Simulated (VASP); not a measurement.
VASP ran on this input.

**KPOINTS**
```
Automatic mesh
0
Gamma
5 5 5
0 0 0
```

### INCAR
```
SYSTEM = NaI
PREC = Accurate
ENCUT = 400
EDIFF = 1E-6
NELM = 100
ALGO = Normal
LREAL = .FALSE.
LASPH = .TRUE.
ISMEAR = 0
SIGMA = 0.05
GGA = PE
LMAXMIX = 4
LWAVE = .FALSE.
LCHARG = .FALSE.
ISIF = 2
```

POSCAR:
```
NaI
1
    0.0000000000     3.2996731299     3.2997605931
    3.2997552431     0.0000000000     3.2997287485
    3.2997546290     3.2997648030     0.0000000000
Na I
1 1
Direct
  0.0000000000   0.0000000000   0.0000000000
  0.5000000000   0.5000000000   0.5000000000
```

POTCAR, in this order: Na_pv I (PBE.64 set). Program: vasp_std.

Output of the run:

**standard output**
```
 POSCAR found type information on POSCAR NaI
 POSCAR found :  2 types and       2 ions
 Reading from existing POTCAR
 Reading from existing POTCAR

 -----------------------------------------------------------------------------
|                                                                             |
|           W    W    AA    RRRRR   N    N  II  N    N   GGGG   !!!           |
|           W    W   A  A   R    R  NN   N  II  NN   N  G    G  !!!           |
|           W    W  A    A  R    R  N N  N  II  N N  N  G       !!!           |
|           W WW W  AAAAAA  RRRRR   N  N N  II  N  N N  G  GGG   !            |
|           WW  WW  A    A  R   R   N   NN  II  N   NN  G    G                |
|           W    W  A    A  R    R  N    N  II  N    N   GGGG   !!!           |
|                                                                             |
|     Inconsistent Bravais lattice types found for crystalline and            |
|     reciprocal lattice:                                                     |
|                                                                             |
|        Crystalline: face-centered cubic                                     |
|        Reciprocal : body-centered tetragonal                                |
|                    (instead of body-centered cubic)                         |
|                                                                             |
|     In most cases this is due to inaccuracies in the specification of       |
|     the crytalline lattice vectors.                                         |
|                                                                             |
|     Suggested SOLUTIONS:                                                    |
|      ) Refine the lattice parameters of your structure,                     |
|      ) and/or try changing SYMPREC.                                         |
|                                                                             |
 -----------------------------------------------------------------------------

 LDA part: xc-table for (Slater+PW92), standard interpolation

 -----------------------------------------------------------------------------
|                                                                             |
|     EEEEEEE  RRRRRR   RRRRRR   OOOOOOO  RRRRRR      ###     ###     ###     |
|     E        R     R  R     R  O     O  R     R     ###     ###     ###     |
|     E        R     R  R     R  O     O  R     R     ###     ###     ###     |
|     EEEEE    RRRRRR   RRRRRR   O     O  RRRRRR       #       #       #      |
|     E        R   R    R   R    O     O  R   R                               |
|     E        R    R   R    R   O     O  R    R      ###     ###     ###     |
|     EEEEEEE  R     R  R     R  OOOOOOO  R     R     ###     ###     ###     |
|                                                                             |
|     IBZKPT: not all point group operations associated with the symmetry     |
|     operators of the crystalline lattice are members of the point group     |
|     of the reciprocal lattice.                                              |
|                                                                             |
|       ---->  I REFUSE TO CONTINUE WITH THIS SICK JOB ... BYE!!! <----       |
|                                                                             |
 -----------------------------------------------------------------------------
```

Problem. Read input and log: which fault does this run have?
A) ALGO = VeryFast starts from random orbitals with almost no delay (NELMDL = -1)
B) simple mixing (IMIX = 1) with AMIX above 1 overshoots
C) the lattice vectors carry noise near SYMPREC
D) a hybrid functional was run with ALGO = VeryFast

Solution. C, the lattice vectors carry noise near SYMPREC. VASP stops with an error: IBZKPT: not all point group operations associated with the symmetry operators of the crystalline lattice are members of the point group of the reciprocal lattice. ----> I REFUSE TO CONTINUE WITH THIS SICK JOB ... BYE!!! <----

To mend it, correct POSCAR.
File POSCAR:
```
NaI
1
    0.0000000000     3.2997000000     3.2997000000
    3.2997000000     0.0000000000     3.2997000000
    3.2997000000     3.2997000000     0.0000000000
Na I
1 1
Direct
  0.0000000000   0.0000000000   0.0000000000
  0.5000000000   0.5000000000   0.5000000000
```
The mended run (PBE GGA, plane waves, VASP's PBE PAW potentials (set 64)) converges, and its OSZICAR ends with
```
   1 F= -.53833966E+01 E0= -.53833966E+01  d E =-.805107E-12
```

The compound is NaI in the rock salt structure. The cell was not relaxed at this level.
